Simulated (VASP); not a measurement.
Method: AM05 GGA, VASP's PBE PAW potentials (set 64) (plane waves; VASP).

VASP ran on this input.

**POSCAR**
```
MnSb
1
    1.9880726292    -3.4434428761    -0.0000000000
    1.9880726292     3.4434428761     0.0000000000
   -0.0000000000     0.0000000000     5.4535155539
Mn Sb
2 2
Direct
  0.0000000000   0.0000000000   0.5000000000
  0.0000000000   0.0000000000   0.0000000000
  0.3333330000   0.6666670000   0.2500000000
  0.6666670000   0.3333330000   0.7500000000
```

**INCAR**
```
ALGO = Normal
EDIFF = 1E-6
EDIFFG = -0.02
ENCUT = 520
GGA = AM
IBRION = 2
ISIF = 3
ISMEAR = 1
ISPIN = 2
LASPH = .True.
LCHARG = .False.
LMAXMIX = 4
LORBIT = 10
LREAL = .False.
LWAVE = .False.
MAGMOM = 3.6 3.6 0.0 0.0
NELM = 100
NSW = 60
PREC = Accurate
SIGMA = 0.1
SYSTEM = MnSb
```

File KPOINTS:
```
Automatic mesh
0
Gamma
8 8 5
0 0 0
```

POTCAR, in this order: Mn_pv Sb (PBE.64 set). Program: vasp_std.

The run wrote:

### OSZICAR
```
       N       E                     dE             d eps       ncg     rms          rms(c)
DAV:   1     0.325597846265E+03    0.32560E+03   -0.18965E+04  3392   0.141E+03
DAV:   2    -0.116344633018E+02   -0.33723E+03   -0.32622E+03  3182   0.395E+02
DAV:   3    -0.289384370114E+02   -0.17304E+02   -0.16850E+02  3630   0.989E+01
DAV:   4    -0.293244272073E+02   -0.38599E+00   -0.38410E+00  3482   0.144E+01
DAV:   5    -0.293322893236E+02   -0.78621E-02   -0.78601E-02  3552   0.236E+00    0.169E+01
DAV:   6    -0.302307041165E+02   -0.89841E+00   -0.29307E+01  3374   0.556E+01    0.182E+01
DAV:   7    -0.273919240443E+02    0.28388E+01   -0.12253E+01  3286   0.388E+01    0.575E+00
DAV:   8    -0.274057471257E+02   -0.13823E-01   -0.64402E-01  3256   0.465E+00    0.236E+00
DAV:   9    -0.273840677424E+02    0.21679E-01   -0.12399E-01  3386   0.306E+00    0.897E-01
DAV:  10    -0.273843000985E+02   -0.23236E-03   -0.86192E-03  3384   0.790E-01    0.497E-01
DAV:  11    -0.273843746728E+02   -0.74574E-04   -0.66634E-04  3366   0.194E-01    0.231E-01
DAV:  12    -0.273843862890E+02   -0.11616E-04   -0.25184E-04  3584   0.139E-01    0.106E-01
DAV:  13    -0.273843814002E+02    0.48888E-05   -0.78190E-05  3400   0.659E-02    0.497E-02
DAV:  14    -0.273843886362E+02   -0.72360E-05   -0.12194E-05  3298   0.258E-02    0.164E-02
DAV:  15    -0.273843887399E+02   -0.10363E-06   -0.12598E-06  2222   0.918E-03
   1 F= -.27384389E+02 E0= -.27384881E+02  d E =-.273844E+02  mag=     5.5994
       N       E                     dE             d eps       ncg     rms          rms(c)
DAV:   1    -0.273943791643E+02   -0.99905E-02   -0.11280E-01  3250   0.395E+00    0.984E-01
DAV:   2    -0.273983467127E+02   -0.39675E-02   -0.12719E-01  3320   0.392E+00    0.124E+00
DAV:   3    -0.273846636449E+02    0.13683E-01   -0.35983E-02  3312   0.217E+00    0.139E-01
DAV:   4    -0.273845810210E+02    0.82624E-04   -0.15606E-03  3216   0.190E-01    0.994E-02
DAV:   5    -0.273844659130E+02    0.11511E-03   -0.41439E-04  3462   0.186E-01    0.263E-02
DAV:   6    -0.273844654131E+02    0.49992E-06   -0.10317E-05  3220   0.275E-02    0.165E-02
DAV:   7    -0.273844628983E+02    0.25148E-05   -0.19757E-06  2508   0.112E-02    0.570E-03
DAV:   8    -0.273844628521E+02    0.46170E-07   -0.21877E-07  1648   0.487E-03
   2 F= -.27384463E+02 E0= -.27385042E+02  d E =-.741122E-04  mag=     5.5787
```

**OUTCAR**
```
------------------------ aborting loop because EDIFF is reached ----------------------------------------
  FORCE on cell =-STRESS in cart. coord.  units (eV):
  Direction    XX          YY          ZZ          XY          YZ          ZX
  --------------------------------------------------------------------------------------
  Total        0.0576103      0.0576103      0.0454260      0.0000000      0.0000000     -0.0000000
  in kB        1.2404049      1.2404049      0.9780650      0.0000000      0.0000000     -0.0000000
  external PRESSURE =       1.1529583 kB  Pullay stress =       0.0000000 kB
  volume of cell :       74.41
      direct lattice vectors                 reciprocal lattice vectors
     1.986075863 -3.439984375 -0.000000000     0.251752720 -0.145349497  0.000000000
     1.986075863  3.439984375 -0.000000000     0.251752720  0.145349497 -0.000000000
     0.000000000  0.000000000  5.445837683     0.000000000  0.000000000  0.183626479
 POSITION                                       TOTAL-FORCE (eV/Angst)
 -----------------------------------------------------------------------------------
      3.97215      0.00000      2.72292        -0.000000      0.000000      0.000000
      3.97215      0.00000      5.44584        -0.000000      0.000000      0.000000
      1.98608      1.14666      1.36146        -0.000000     -0.000000     -0.000000
      1.98608     -1.14666      4.08438         0.000000     -0.000000      0.000000
 -----------------------------------------------------------------------------------
    total drift:                                0.000000      0.000000      0.000000
  FREE ENERGIE OF THE ION-ELECTRON SYSTEM (eV)
  ---------------------------------------------------
  free  energy   TOTEN  =       -27.3844628521 eV

  energy  without entropy=      -27.3862003276  energy(sigma->0) =      -27.38504201

 total charge

# of ion       s       p       d       tot
------------------------------------------
    1        0.301   6.268   5.153  11.722
    2        0.301   6.268   5.153  11.722
    3        1.118   1.314   0.064   2.497
    4        1.118   1.314   0.064   2.497
--------------------------------------------------
tot          2.839  15.164  10.435  28.437

 magnetization (x)

# of ion       s       p       d       tot
------------------------------------------
    1        0.023   0.025   2.767   2.815
    2        0.023   0.025   2.767   2.815
    3       -0.006  -0.105   0.006  -0.105
    4       -0.006  -0.105   0.006  -0.105
--------------------------------------------------
tot          0.034  -0.161   5.546   5.420

 reached required accuracy - stopping structural energy minimisation
```
(Selected blocks of OUTCAR.)

File CONTCAR:
```
MnSb
   1.00000000000000
     1.9860758626441011   -3.4399843747538030   -0.0000000000000000
     1.9860758626441011    3.4399843747538030   -0.0000000000000000
     0.0000000000000000    0.0000000000000000    5.4458376832663236
  Mn              Sb
     2     2
Direct
     1.0000000000000000    1.0000000000000000    0.5000000000000000
     1.0000000000000000    1.0000000000000000    1.0000000000000000
     0.3333330000000032    0.6666669999999968    0.2500000000000000
     0.6666669999999968    0.3333330000000032    0.7500000000000000
```

OUTCAR:
```
 val. band max:        9.3048917911   @ k =   0.2500   0.1250   0.4000

 cond. band min:       9.3363883295   @ k =   0.1250   0.0000   0.0000


 Fermi energy:         9.3110491545

 spin component 1

 k-point     1 :       0.0000    0.0000    0.0000
  band No.  band energies     occupation
      1     -40.0333      1.00000
      2     -40.0333      1.00000
      3     -40.0173      1.00000
      4     -40.0173      1.00000
      5     -39.8203      1.00000
      6     -39.6619      1.00000
      7      -3.2431      1.00000
      8       0.5537      1.00000
      9       3.0147      1.00000
     10       5.1053      1.00000
     11       5.1053      1.00000
     12       5.9977      1.00000
     13       6.4604      1.00000
     14       6.4604      1.00000
     15       6.8771      1.00000
     16       6.8771      1.00000
     17       7.8747      1.00000
     18       7.8747      1.00000
     19       9.5343     -0.00352
     20       9.9521     -0.00000
     21       9.9521     -0.00000
     22      12.2064      0.00000
     23      12.2064      0.00000
     24      12.4588      0.00000
     25      12.5308      0.00000
     26      15.3159      0.00000

 k-point     2 :       0.1250    0.0000    0.0000
  band No.  band energies     occupation
      1     -40.0339      1.00000
      2     -40.0335      1.00000
      3     -40.0178      1.00000
      4     -40.0174      1.00000
      5     -39.8202      1.00000
      6     -39.6618      1.00000
      7      -3.0527      1.00000
      8       0.5357      1.00000
      9       3.2332      1.00000
     10       5.0929      1.00000
     11       5.1638      1.00000
     12       5.9312      1.00000
     13       6.3241      1.00000
     14       6.3795      1.00000
     15       6.7355      1.00000
     16       6.9277      1.00000
     17       7.8446      1.00000
     18       7.8744      1.00000
     19       8.8622      1.00000
     20       9.4448     -0.03380
...
```

The moments were started parallel, and other spin orders were not tried in this run. Unless said otherwise, spin-orbit coupling is left out, though it shifts the bands of the heavy elements here.

The compound is MnSb in the NiAs type structure. This run relaxes it. Symmetry was kept, so distortions that lower it aren't found. The start is the result of an earlier pass.
